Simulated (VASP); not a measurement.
# Cs2RbMg2Cl7 (a cell with a defect) in VASP: further runs

The runs below take Cs2RbMg2Cl7 (a cell with a defect) through single point, with PBEsol.

Program: VASP 6.6.1. These are calculated values, not measurements. Logs are shortened: lines on timing, memory, paths and dates and some standing lists are left out, and cuts for length are marked.

**1. The crystal as given**

The cell holds a defect, 12 atoms: a = 5.193 Å, b = 5.191 Å, c = 14.041 Å, α = 79.21°, β = 79.33°, γ = 90.50°.

The cell was built by a generator and needn't be a form met in nature.

**2. Single point, PBEsol**

The input, INCAR:

```
PREC     = Accurate       # precision mode
ENCUT    = 520            # plane-wave cutoff, eV
EDIFF    = 1E-6           # SCF threshold, eV
ISMEAR   = -1             # smearing method
SIGMA    = 0.1            # smearing width, eV
LREAL    = F              # projectors in reciprocal space
LASPH    = T              # aspherical terms in the spheres
NELM     = 100            # most SCF steps
ALGO     = Normal         # electronic algorithm
ISIF     = 2              # what is computed and relaxed
LWAVE    = F              # write WAVECAR
LCHARG   = T              # write CHGCAR
GGA      = PS             # functional
LELF     = T              # ELF
LVHAR    = T            
NBANDS   = 52             # bands
```

The input, KPOINTS:

```
Automatic mesh
0
Gamma
  3 3 1
```

The input, POSCAR:

```
Cs2RbMg2Cl7
1.0
   -0.0224380000      5.1932850000     -0.0049130000
    5.1908070000     -0.0224380000     -0.0106820000
    2.6120010000      2.5982170000    -13.5491390000
Cl Mg Rb Cs
7 2 1 2
Direct
    0.5278295511      0.4528149494      1.0083037604
    0.6065047333      0.1154474463      0.7847406416
    0.0969363879      0.6519363744      0.8198856597
    0.4092473133      0.9383576686      0.2069211063
    0.8642599645      0.3743226082      0.2057536923
    0.3531793371      0.2874095704      0.3988019254
    0.6925380028      0.7558042426      0.6282429503
    0.3661278076      0.3931607886      0.2086267969
    0.5854332559      0.5309854943      0.8173407018
    0.2044674821      0.1531571091      0.6287156274
    0.7274306208      0.8091494256      0.3945460150
    0.0961464776      0.9889719651      0.9740454677
```

Potentials or basis: VASP PAW PBE potentials, release 64 (Cl, Mg, Rb_sv, Cs_sv).

Launch:

```bash
$ cat potpaw_PBE.64/Cl/POTCAR potpaw_PBE.64/Mg/POTCAR potpaw_PBE.64/Rb_sv/POTCAR potpaw_PBE.64/Cs_sv/POTCAR > POTCAR
$ mpirun -np 1 vasp_std > vasp.out
```

OUTCAR:

```text
PREC = Accurate
   ENCUT = 520
   EDIFF = 1E-6
   ISMEAR = -1
   LREAL = F
   LASPH = T
   NELM = 100
   ISIF = 2
   GGA = PS

 ion  position               nearest neighbor table
   1  0.528  0.453  0.008-   9 2.60   8 2.74
   2  0.607  0.115  0.785-   9 2.29   9 2.98  10 3.28  10 3.43
   3  0.097  0.652  0.820-   9 2.61   9 2.73  10 3.33  10 4.04
   4  0.409  0.938  0.207-   8 2.38   8 2.83
   5  0.864  0.374  0.206-   8 2.58   8 2.62
   6  0.353  0.287  0.399-   8 2.61  10 3.12
   7  0.693  0.756  0.628-   9 2.65  10 3.28  10 3.35  10 4.01  10 4.12
   8  0.366  0.393  0.209-   4 2.38   5 2.58   6 2.61   5 2.62   1 2.74   4 2.83
   9  0.585  0.531  0.817-   2 2.29   1 2.60   3 2.61   7 2.65   3 2.73   2 2.98  10 4.31  10 4.48
                            10 4.50  10 4.61
  10  0.204  0.153  0.629-   6 3.12   2 3.28   7 3.28   3 3.33   7 3.35   2 3.43   7 4.01   3 4.04
                             7 4.12   9 4.31   9 4.48   9 4.50   9 4.61
  11  0.727  0.809  0.395-
  12  0.096  0.989  0.974-

  LATTYP: Found a triclinic cell.
 ALAT       =     5.1908664865
 B/A-ratio  =     1.4084250881
 C/A-ratio  =     3.3710142008
 COS(alpha) =     0.0029909498
 COS(beta)  =     0.4519957521
 COS(gamma) =     0.7038747086

  Lattice vectors:

 A1 = (  -5.1908070000,   0.0224380000,   0.0106820000)
 A2 = (  -5.1683690000,  -5.1708470000,   0.0155950000)
 A3 = (  -7.8476840000,   7.8107910000,  13.5499950000)

Analysis of symmetry for initial positions (statically):
=====================================================================
 Subroutine PRICEL returns:
 Original cell was already a primitive cell.

 Routine SETGRP: Setting up the symmetry group for a
 triclinic supercell.

 Subroutine GETGRP returns: Found  1 space group operations
 (whereof  1 operations were pure point group operations)
 out of a pool of  2 trial point group operations.

The static configuration has the point symmetry C_1 .

Analysis of symmetry for dynamics (positions and initial velocities):
=====================================================================
 Subroutine PRICEL returns:
 Original cell was already a primitive cell.

 Routine SETGRP: Setting up the symmetry group for a
 triclinic supercell.

 Subroutine GETGRP returns: Found  1 space group operations
 (whereof  1 operations were pure point group operations)
 out of a pool of  2 trial point group operations.

The dynamic configuration has the point symmetry C_1 .

 Subroutine INISYM returns: Found  1 space group operations
 (whereof  1 operations are pure point group operations),
 and found     1 'primitive' translations

----------------------------------------------------------------------------------------

                                     Primitive cell

  volume of cell :     365.0299

  direct lattice vectors                    reciprocal lattice vectors
    -0.022438000  5.193285000 -0.004913000     0.000908884  0.192595381  0.037107790
     5.190807000 -0.022438000 -0.010682000     0.192728825  0.000868007  0.037320685
     2.612001000  2.598217000-13.549139000    -0.000152275 -0.000070521 -0.073848307

  length of vectors
     5.193335796  5.190866486 14.041098548     0.196139733  0.196310945  0.073848497

  position of ions in fractional coordinates (direct lattice)
     0.527829551  0.452814949  0.008303760
     0.606504733  0.115447446  0.784740642
     0.096936388  0.651936374  0.819885660
     0.409247313  0.938357669  0.206921106
     0.864259965  0.374322608  0.205753692
     0.353179337  0.287409570  0.398801925
     0.692538003  0.755804243  0.628242950
     0.366127808  0.393160789  0.208626797
     0.585433256  0.530985494  0.817340702
     0.204467482  0.153157109  0.628715627
     0.727430621  0.809149426  0.394546015
     0.096146478  0.988971965  0.974045468

  ion indices of the primitive-cell ions
   primitive index   ion index
                 1           1
                 2           2
                 3           3
                 4           4
                 5           5
                 6           6
                 7           7
                 8           8
                 9           9
                10          10
                11          11
                12          12

----------------------------------------------------------------------------------------

 KPOINTS: Automatic mesh

Automatic generation of k-mesh.
 Grid dimensions read from file:
 generate k-points for:    3    3    1

 Generating k-lattice:

  Cartesian coordinates                     Fractional coordinates (reciprocal lattice)
     0.000302961  0.064198460  0.012369263     0.333333333  0.000000000 -0.000000000
     0.064242942  0.000289336  0.012440228    -0.000000000  0.333333333  0.000000000
    -0.000152275 -0.000070521 -0.073848307    -0.000000000 -0.000000000  1.000000000

  Length of vectors
     0.065379911  0.065436982  0.073848497

  Shift w.r.t. Gamma in fractional coordinates (k-lattice)
     0.000000000  0.000000000  0.000000000

 Subroutine IBZKPT returns following result:
 ===========================================

 Found      5 irreducible k-points:

 Following reciprocal coordinates:
            Coordinates               Weight
  0.000000  0.000000  0.000000      1.000000
  0.333333 -0.000000  0.000000      2.000000
  0.000000  0.333333 -0.000000      2.000000
  0.333333  0.333333  0.000000      2.000000
 -0.333333  0.333333 -0.000000      2.000000
   k-points           NKPTS =      5   k-points in BZ     NKDIM =      5   number of bands    NBANDS=     52
   number of dos      NEDOS =    301   number of ions     NIONS =     12
   total plane-waves  NPLWV = 172800
   dimension x,y,z NGX =    40 NGY =   40 NGZ =  108
   dimension x,y,z NGXF=    80 NGYF=   80 NGZF=  216
   ions per type =               7   2   1   2
   NGX,Y,Z   is equivalent  to a cutoff of  12.80, 12.81, 12.79 a.u.
   NGXF,Y,Z  is equivalent  to a cutoff of  25.61, 25.62, 25.57 a.u.
 SYSTEM =  unknown system
   PREC   = accura    normal or accurate (medium, high low for compatibility)
   ISTART =      0    job   : 0-new  1-cont  2-samecut
   ICHARG =      2    charge: 1-file 2-atom 10-const
   ISPIN  =      1    spin polarized calculation?
   LNONCOLLINEAR =      F non collinear calculations
   LSORBIT =      F    spin-orbit coupling
   LASPH  =      T    aspherical Exc in radial PAW
   ENCUT  =  520.0 eV  38.22 Ry    6.18 a.u.   9.66  9.65 26.11*2*pi/ulx,y,z
   NELM   =    100;   NELMIN=  2; NELMDL= -5     # of ELM steps
   EDIFF  = 0.1E-05   stopping-criterion for ELM
   LREAL  =      F    real-space projection
   EDIFFG = 0.1E-04   stopping-criterion for IOM
   NSW    =      0    number of steps for IOM
   IBRION =     -1    ionic relax: 0-MD 1-quasi-New 2-CG
   NFREE  =      0    steps in history (QN), initial steepest desc. (CG)
   ISIF   =      2    stress and relaxation
   ISYM   =      2    0-nonsym 1-usesym 2-fastsym
   POTIM  = 0.5000    time-step for ionic-motion
   TEBEG  =    0.0;   TEEND  =   0.0 temperature during run
   PSTRESS=    0.0 pullay stress
   NELECT =      80.0000    total number of electrons
   NUPDOWN=      -1.0000    fix difference up-down
   EMIN   =  10.00;   EMAX   =-10.00  energy-range for DOS
   EFERMI =   0.00;   METHOD = LEGACY
   ISMEAR =    -1;   SIGMA  =   0.10  broadening in eV -4-tet -1-fermi 0-gaus
   EFERMI_NEDOS =   21; number of points for ismear=-14 and -15
   IALGO  =     38    algorithm
   IMIX   =      4    mixing-type and parameters
     AMIX     =   0.40;   BMIX     =  1.00
     AMIX_MAG =   1.60;   BMIX_MAG =  1.00
  volume/ion in A,a.u.               =      30.42       205.28
  Fermi-wavevector in a.u.,A,eV,Ry     =   0.987026  1.865209 13.255079  0.974221
  Thomas-Fermi vector in A             =   2.118450
   LORBIT       =      0    0 simple, 1 ext, 2 COOP (PROOUT), +10 PAW based schemes
   GGA     = PS    functional components
   LHFCALC =     F    Hartree Fock is set to
   AEXX    =    0.0000 exact exchange contribution
   IVDW    =     0    specifies the selected vdW correction
   LEPSILON=     F    determine dielectric tensor
   LRPA    =     F    only Hartree local field effects (RPA)
 non-spin polarized calculation
  energy-cutoff  :      520.00
  volume of cell :      365.03
 maximum number of plane-waves:      9897
 NGX is ok and might be reduce to    40
   NGX = 19   NGY = 19   NGZ = 53

 number of electron      80.0000002 magnetization

 Free energy of the ion-electron system (eV)
  ---------------------------------------------------
  ext. energy  EPLUGINS =         0.00000000
  ---------------------------------------------------
  free energy    TOTEN  =       -42.33791488 eV

  energy without entropy =      -42.33791486  energy(sigma->0) =      -42.33791487

 E-fermi :   1.5251     XC(G=0):  -8.0780

 val. band max:       -0.4120240607   @ k =  -0.3333   0.3333  -0.0000
 cond. band min:       3.3184094444   @ k =   0.0000   0.0000   0.0000
 fundamental gap:      3.7304335051
 Fermi energy:         1.5251158533

 k-point     1 :       0.0000    0.0000    0.0000
  band No.  band energies     occupation
      1     -24.9799      2.00000
      2     -19.5943      2.00000
      3     -19.3251      2.00000
      4     -14.1798      2.00000
      5     -13.6743      2.00000
      6     -13.6235      2.00000
[... 44 lines left out ...]
     51       6.7048      0.00000
     52       7.0467      0.00000

 k-point     2 :       0.3333   -0.0000    0.0000
  band No.  band energies     occupation
      1     -24.9787      2.00000
      2     -19.5885      2.00000
      3     -19.3196      2.00000
      4     -14.0898      2.00000
      5     -13.7474      2.00000
      6     -13.5754      2.00000
[... 44 lines left out ...]
     51       7.3712      0.00000
     52       7.4496      0.00000

 k-point     3 :       0.0000    0.3333   -0.0000
  band No.  band energies     occupation
      1     -24.9791      2.00000
      2     -19.5861      2.00000
      3     -19.3163      2.00000
      4     -14.0680      2.00000
      5     -13.7817      2.00000
      6     -13.5538      2.00000
[... 44 lines left out ...]
     51       7.3258      0.00000
     52       7.5192      0.00000

 k-point     4 :       0.3333    0.3333    0.0000
  band No.  band energies     occupation
      1     -24.9780      2.00000
      2     -19.5812      2.00000
      3     -19.3116      2.00000
      4     -14.0097      2.00000
      5     -13.7975      2.00000
      6     -13.5216      2.00000
[... 44 lines left out ...]
     51       7.3543      0.00000
     52       7.4345      0.00000

 k-point     5 :      -0.3333    0.3333   -0.0000
  band No.  band energies     occupation
      1     -24.9780      2.00000
      2     -19.5813      2.00000
      3     -19.3117      2.00000
      4     -14.0148      2.00000
      5     -13.7849      2.00000
      6     -13.5296      2.00000
[... 44 lines left out ...]
     51       7.3297      0.00000
     52       7.4770      0.00000

------------------------ aborting loop because EDIFF is reached ----------------------------------------

  FORCE on cell =-STRESS in cart. coord.  units (eV):
  Direction    XX          YY          ZZ          XY          YZ          ZX
  --------------------------------------------------------------------------------------
  -------------------------------------------------------------------------------------
  Total        1.1387325     -3.9714323     -2.0369948      0.5152300      0.4972154     -2.1466243
  in kB        4.9980879    -17.4312833     -8.9407121      2.2614312      2.1823618     -9.4218945
  external PRESSURE =      -7.1246358 kB  Pullay stress =       0.0000000 kB

 VOLUME and BASIS-vectors are now :
 -----------------------------------------------------------------------------
  energy-cutoff  :      520.00
  volume of cell :      365.03
      direct lattice vectors                 reciprocal lattice vectors
    -0.022438000  5.193285000 -0.004913000     0.000908884  0.192595381  0.037107790
     5.190807000 -0.022438000 -0.010682000     0.192728825  0.000868007  0.037320685
     2.612001000  2.598217000-13.549139000    -0.000152275 -0.000070521 -0.073848307

 POSITION                                       TOTAL-FORCE (eV/Angst)
 -----------------------------------------------------------------------------------
      2.36032      2.75258     -0.11994         0.256608     -0.163914      0.465822
      2.63540      5.18609    -10.63677        -0.050689      0.167923     -0.389345
      5.52344      2.61903    -11.11619        -0.959704     -0.005367      0.464789
      5.40213      2.64191     -2.81564        -1.038901     -0.440797      0.147443
      2.46107      5.01454     -2.79603         0.424609      0.753327      0.128015
      2.52563      2.86389     -5.40823         0.322922     -0.674980      0.309502
      5.54867      5.21190     -8.52363        -0.542064      0.039033     -0.432025
      2.57754      2.43464     -2.83271         0.215758      0.072516     -0.195918
      4.87800      5.15204    -11.08281         1.059768      0.144784      0.225861
      2.43263      2.69196     -8.52120         0.056687     -0.118981     -0.174617
      5.21437      4.78472     -5.35798        -0.189401      0.503279      0.439109
      7.67561      3.00791    -13.20851         0.444406     -0.276823     -0.988635
 -----------------------------------------------------------------------------------
    total drift:                                0.000091     -0.000635     -0.000109

  FREE ENERGIE OF THE ION-ELECTRON SYSTEM (eV)
  ---------------------------------------------------
  free  energy   TOTEN  =       -42.3379148781 eV

  energy  without entropy=      -42.3379148637  energy(sigma->0) =      -42.33791487
```

It took 3.3 min on 1 thread of Intel Xeon Platinum 8488C (Sapphire Rapids), shared host; peak memory 0.46 GiB.

What came out:

| Quantity | Value |
| --- | --- |
| Free energy | -42.3379 eV |
| Pressure | -0.7 GPa |
| Largest force | 1.138 eV/Å |
| Band gap on the k mesh | 3.73 eV, indirect (least direct gap 3.94 eV) |

Forces on the atoms (eV/Å):
```
Cl   0.257 -0.164  0.466
Cl  -0.051  0.168 -0.389
Cl  -0.960 -0.005  0.465
Cl  -1.039 -0.441  0.147
Cl   0.425  0.753  0.128
Cl   0.323 -0.675  0.310
Cl  -0.542  0.039 -0.432
Mg   0.216  0.073 -0.196
Mg   1.060  0.145  0.226
Rb   0.057 -0.119 -0.175
Cs  -0.189  0.503  0.439
Cs   0.444 -0.277 -0.989
```

Stress tensor (GPa, compression positive):
```
 0.50  0.23 -0.94
 0.23 -1.74  0.22
-0.94  0.22 -0.89
```

Caveat: the PAW data sets were made with another functional, which shifts forces and pressure a little; spin-orbit coupling is left out, which moves the levels of the heavy elements. As with any semilocal functional, this PBEsol gap is likely too small.

**3. Single point, PBEsol**

The input, INCAR:

```
PREC     = Accurate       # precision mode
ENCUT    = 520            # plane-wave cutoff, eV
EDIFF    = 1E-6           # SCF threshold, eV
ISMEAR   = -1             # smearing method
SIGMA    = 0.1            # smearing width, eV
LREAL    = False          # projectors in reciprocal space
LASPH    = True           # aspherical terms in the spheres
NELM     = 60             # most SCF steps
ALGO     = Normal         # electronic algorithm
ISIF     = 2              # what is computed and relaxed
LWAVE    = False          # write WAVECAR
LCHARG   = False          # write CHGCAR
GGA      = PS             # functional
NBANDS   = 52             # bands
```

The input, KPOINTS:

```
regular mesh
0
Gamma
  3 3 1
```

The input, POSCAR:

```
Cs2RbMg2Cl7
1.0
   -0.0224380000      5.1932850000     -0.0049130000
    5.1908070000     -0.0224380000     -0.0106820000
    2.6120010000      2.5982170000    -13.5491390000
Cl Mg Rb Cs
7 2 1 2
Direct
    0.4994637796      0.4596914932      1.0164208006
    0.5954184142      0.0869965897      0.7897548628
    0.0994495679      0.6545769775      0.8201714672
    0.3956008601      0.9187868126      0.2044216191
    0.8768106771      0.3891268724      0.1997891214
    0.3642149656      0.2884949603      0.3991195240
    0.6916516045      0.7515760119      0.6296644813
    0.3631372433      0.3807044415      0.2108057362
    0.5908419138      0.5428141305      0.8149816644
    0.2004637058      0.1368896532      0.6331878259
    0.7385258682      0.8162793154      0.3899664124
    0.0946215725      0.9995778707      0.9739970660
```

Potentials or basis: VASP PAW PBE potentials, release 64 (Cl, Mg, Rb_sv, Cs_sv).

Launch:

```bash
$ cat potpaw_PBE.64/Cl/POTCAR potpaw_PBE.64/Mg/POTCAR potpaw_PBE.64/Rb_sv/POTCAR potpaw_PBE.64/Cs_sv/POTCAR > POTCAR
$ mpirun -np 1 vasp_std > vasp.out
```

Run time: 3.5 min. Hardware: 1 thread of Intel Xeon Platinum 8488C (Sapphire Rapids), shared host; peak memory 0.46 GiB.

The run converged. Its results:

```yaml
Free_energy: -42.4867 eV
Pressure: -1.0 GPa
Largest_force: 1.208 eV/Å
Band_gap_on_the_k_mesh: 3.59 eV, indirect (least direct gap 3.82 eV)
```

Forces in eV/Å, atoms in the order of the input:
```
Cl   0.188  0.029  0.728
Cl   0.880  0.328 -0.464
Cl  -1.098 -0.179  0.379
Cl  -0.616 -0.251 -0.037
Cl   0.196  0.460 -0.055
Cl   0.263 -0.688  0.262
Cl  -0.703  0.053 -0.278
Mg   0.192  0.134 -0.009
Mg   0.445  0.112  0.151
Rb   0.120 -0.122 -0.017
Cs  -0.232  0.488  0.433
Cs   0.363 -0.365 -1.093
```

Stress tensor (GPa, compression positive):
```
-0.34  0.14 -0.79
 0.14 -1.57  0.32
-0.79  0.32 -1.16
```

Levels at points of the mesh, in eV from the valence-band top:
| k point | band 38 | band 39 | band 40 | band 41 | band 42 | band 43 |
| --- | --- | --- | --- | --- | --- | --- |
| (0.00, 0.00, 0.00) | -0.33 | -0.30 | -0.23 | 3.59 | 4.79 | 5.17 |

Caveat: the PAW data sets were made with another functional, which shifts forces and pressure a little; spin-orbit coupling is left out, which moves the levels of the heavy elements. As with any semilocal functional, this PBEsol gap is likely too small.

(Part 1 of 2 ends here.)
